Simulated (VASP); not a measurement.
Level of theory: LDA (Ceperley-Alder, Perdew-Zunger), VASP's LDA PAW potentials (set 64) (plane waves; VASP).

VASP ran on this input.

**INCAR**
```
! general
SYSTEM  = KIO3
PREC    = Accurate
ENCUT   = 400
LREAL   = .FALSE.
LASPH   = .TRUE.

! electronic loop
EDIFF   = 1E-6
NELM    = 100
ALGO    = Normal
LMAXMIX = 4

! smearing
ISMEAR  = 0
SIGMA   = 0.01

! ions
ISIF    = 2

! output
LWAVE   = .FALSE.
LCHARG  = .FALSE.
```

**KPOINTS**
```
Automatic mesh
0
Gamma
1 1 1
0 0 0
```

### POSCAR
```
KIO3
1
    3.1527970000     1.8202680000     2.6647140000
   -3.1527970000     1.8202680000     2.6647140000
    0.0000000000    -3.6405360000     2.6647140000
K I O
1 1 3
Direct
  0.0083300000   0.0083300000   0.0083300000
  0.5068500000   0.5068500000   0.5068500000
  0.5454150000   0.5454150000   0.0990900000
  0.0990900000   0.5454150000   0.5454150000
  0.5454150000   0.0990900000   0.5454150000
```

POTCAR, in this order: K_sv I O (LDA.64 set). Program: vasp_std.

At this cut-off the stress carries a Pulay error, which pulls relaxed volumes low.

Question: Estimate the energy per atom (σ→0), pressure.

Answer: 
```yaml
energy per atom (σ→0): -5.619 eV/atom
pressure: -13.20 GPa
```

File OSZICAR:
```
...
DAV:   9    -0.280972180782E+02    0.36070E-01   -0.64902E-02    52   0.223E+00    0.721E-01
DAV:  10    -0.280956605146E+02    0.15576E-02   -0.60862E-03    52   0.539E-01    0.822E-01
DAV:  11    -0.280955379163E+02    0.12260E-03   -0.77443E-04    52   0.177E-01    0.362E-01
DAV:  12    -0.280955487138E+02   -0.10798E-04   -0.17893E-04    52   0.901E-02    0.135E-01
DAV:  13    -0.280955498337E+02   -0.11200E-05   -0.35626E-05    52   0.410E-02    0.112E-01
DAV:  14    -0.280955468325E+02    0.30012E-05   -0.87464E-06    52   0.202E-02    0.444E-02
DAV:  15    -0.280955468343E+02   -0.17526E-08   -0.91046E-07    36   0.586E-03
   1 F= -.28095547E+02 E0= -.28095547E+02  d E =-.417238E-30
```

The structure comes from a computed database's KIO3 entry (R3m); how it stands against other phases isn't given here. The cell was not relaxed at this level. The k-mesh is coarse (spacing up to 1.39 per Å, 2π included), so the numbers may not be converged in it. The run is one of a series of settings (KPOINTS 1×1×1 Γ-centred mesh against the base run), some of them coarse on purpose.
